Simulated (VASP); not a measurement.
```
CELL_PARAMETERS angstrom
     -1.44195     1.44195     1.44195
      1.44195    -1.44195     1.44195
      1.44195     1.44195    -1.44195
ATOMIC_POSITIONS crystal
  Cr 0.00000 0.00000 0.00000
```
Starting moments (μB, in the order of the record's atoms Cr): 3.0.

Method: PBEsol GGA, VASP's PBE PAW potentials (set 64) (plane waves; VASP 6.6.1). Numerical set-up: 400 eV cut-off, 16×16×16 Γ-centred mesh, first-order Methfessel-Paxton smearing of 0.10 eV, potentials Cr_pv.

Energy and stress use the plane-wave basis of the starting cell. The moments were started parallel, and other spin orders were not tried in this run.

Question: The ions, cell shape and volume are relaxed. Predict the relaxed structure.

Answer: 
```
CELL_PARAMETERS angstrom
     -1.40430     1.40430     1.40430
      1.40430    -1.40430     1.40430
      1.40430     1.40430    -1.40430
ATOMIC_POSITIONS crystal
  Cr 0.00000 0.00000 0.00000
```
Space group Im-3m (229), at a tolerance of 0.03 Å. The cell ends with 0.00 μB, on the sites 0.00 μB.

Question: How do energy and volume change from the first to the last step?

Answer: The energy (σ→0) changes by -59.8 meV/atom and the volume by -7.6 %, in 7 ionic steps.

The structure comes from a measured Cr entry (Im-3m) of the Crystallography Open Database, whose conditions weren't checked. This run relaxes it. Symmetry was kept, so distortions that lower it aren't found.
